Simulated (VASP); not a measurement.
The system is Ta2Bi2O.

```
Ta Bi O
1.0
    -1.79843    1.79843    7.66009
     1.79843   -1.79843    7.66009
     1.79843    1.79843   -7.66009
Ta Bi O
2 2 1
Direct
  0.75000 0.25000 0.50000
  0.25000 0.75000 0.50000
  0.37347 0.37347 0.00000
  0.62653 0.62653 0.00000
  0.00000 0.00000 0.00000
```

The cell was built by a generator and needn't be a form met in nature.

- Program: VASP 6.6.1
- Task: relaxation of cell and atoms
- Functional: PBE
- Potentials or basis: VASP PAW PBE potentials, release 64 (Ta_pv, Bi_d, O)
- Cutoff: 520 eV
- k mesh: 5 × 5 × 5
- Occupations: gaussian, width 0.15 eV
- Spin: no spin polarisation

At the start: pressure 42.7 GPa; volume 19.82 Å³/atom.

Question: How do energy, volume and symmetry change on relaxing?

Answer: Over 18 steps the energy falls by 1140.1 meV/atom and the volume is 22.62 Å³/atom (+14.1 %); space group I4/mmm (No. 139, to 0.05 Å).

The path:
```
step  energy change (eV)  largest force (eV/Å)  pressure (GPa)  volume (Å³)
   1              0.0000                9.8826           42.67        99.10
   2             39.2770                0.8161          -13.62       195.49
   3              3.4383                0.9805          -15.93       161.40
   4             -4.3128                0.1953          -10.33       140.38
   5             -4.8172                1.8168           -1.39       124.90
   6             -4.8290                1.4672           -3.21       126.97
   7             -4.8299                1.6012           -3.09       126.37
   8             -5.2345                1.4460           -1.51       120.52
   9             -5.3959                1.0110            4.74       110.13
  10             -5.4537                1.2318            2.06       113.80
  11             -5.6483                0.2833           -1.33       115.45
  12             -5.6587                0.0343           -2.02       115.88
  13             -5.6819                0.4457            1.10       111.04
  14             -5.6960                0.1738            0.03       112.77
  15             -5.6960                0.1602           -0.09       112.92
  16             -5.6959                0.1595           -0.10       113.00
  17             -5.6998                0.0304           -0.32       113.07
  18             -5.7003                0.0130           -0.32       113.10
```

Final structure:
```
CELL_PARAMETERS angstrom
-1.83343 1.83343 8.41153
1.83343 -1.83343 8.41153
1.83343 1.83343 -8.41153
ATOMIC_POSITIONS crystal
Ta 0.75000 0.25000 0.50000
Ta 0.25000 0.75000 0.50000
Bi 0.40648 0.40648 0.00000
Bi 0.59352 0.59352 0.00000
O 0.00000 0.00000 0.00000
```

Caveat: the k mesh is coarse (spacing up to 0.49 Å⁻¹), so the values aren't converged; the relaxation stopped at a loose force limit of 0.08 eV/Å, so its end isn't a converged minimum.

The PBE cell relaxation behind this (5 atoms in its input) needed 41 min of wall time on one MPI rank of Intel Xeon Platinum 8488C (Sapphire Rapids). Launch command: `mpirun -np 1 vasp_std > vasp.out`. The host was shared with other jobs.
